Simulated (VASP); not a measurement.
A convergence study with VASP on NiO (space group no. 225 when undisturbed): a few settings are varied, all else stays as given below, so the limit is that of these other settings. One atom is moved off its site, so that forces are finite.

```
CELL_PARAMETERS angstrom
      4.15910     2.07955     2.07955
      2.07955     4.15910     2.07955
      2.07955     2.07955     4.15910
ATOMIC_POSITIONS crystal
  Ni 0.00347 0.00347 0.00347
  Ni 0.50000 0.50000 0.50000
  O  0.25000 0.25000 0.25000
  O  0.75000 0.75000 0.75000
```
Starting moments (μB, in the order of the record's atoms Ni Ni O O): 2.0 -2.0 0.0 0.0.

Calculation: PBEsol GGA, VASP's PBE PAW potentials (set 64) (plane waves; VASP). The last row used: 400 eV cut-off, 10×10×10 Γ-centred mesh, Fermi-Dirac smearing of 0.010 eV, potentials Ni O.

```
setting      pressure (GPa)  irreducible k-points
-----------  --------------  --------------------
NBANDS = 16               …                   116
NBANDS = 17          -11.97                   116
NBANDS = 18          -12.00                   116
NBANDS = 19          -11.99                   116
NBANDS = 20          -11.97                   116
NBANDS = 22          -12.07                   116
NBANDS = 26          -12.04                   116
NBANDS = 32          -12.03                   116
NBANDS = 48               …                   116
```

Complete the blanks.

- NBANDS = 48, pressure (GPa): -12.02
- NBANDS = 16, pressure (GPa): -11.93

VASP warned of too few bands at NBANDS = 16.

Left out are rungs that failed or repeat a setting and relaxations that didn't move; long series are thinned to 24 rows.

The structure is a typed NiO crystal (space group no. 225). The cell was not relaxed at this level, it is distorted from the ideal structure. The spin order is the one that the start imposed; others were not tried in this run. At NBANDS = 16 the highest band is occupied, hence the warning; with more bands the pressure only scatters, with no steady trend.
